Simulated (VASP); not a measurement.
YN (rock salt):

```yaml
crystal:
  lattice:
    - [0.00000, 2.44000, 2.44000]
    - [2.44000, 0.00000, 2.44000]
    - [2.44000, 2.44000, 0.00000]
  atoms:
    - { symbol: Y, position: [0.00000, 0.00000, 0.00000] }
    - { symbol: N, position: [0.50000, 0.50000, 0.50000] }
```

The lowest empty band near X, direction across the valley's axis, from PBE with spin-orbit coupling in VASP (PAW); its two spin partners are averaged. The gap over the points computed is 0.16 eV, and the next band on that side lies 6.70 eV away at the edge.

Run with 520 eV cut-off, 10×10×10 Γ-centred mesh, Gaussian smearing of 0.050 eV, potentials Y_sv N.

| distance from the edge in k (1/Å) | distance in energy (meV) |
|---|---|
| 0.012 | 5.4 |
| 0.018 | 11.9 |
| 0.025 | 22.6 |
| 0.035 | 43.1 |
| 0.050 | 83.4 |
| 0.070 | 151.0 |

Q: Fit E(1 + αE) = ħ²k²/2m* (ħ²/2m0 = 3.810 eV Å²) and predict the row at 0.095 1/Å.

A: Least squares on the energies gives the electron mass m* = 0.102 m0 and α = 1.38 per eV, and so 249.8 meV. The run gave 250.9 meV, +1.1 meV from the fit.

Left out are points under 3 meV from the edge, since the levels carry 0.1 meV, and points farther than half the way to the next band.

The compound is YN in the rock salt structure. The cell was not relaxed at this level.
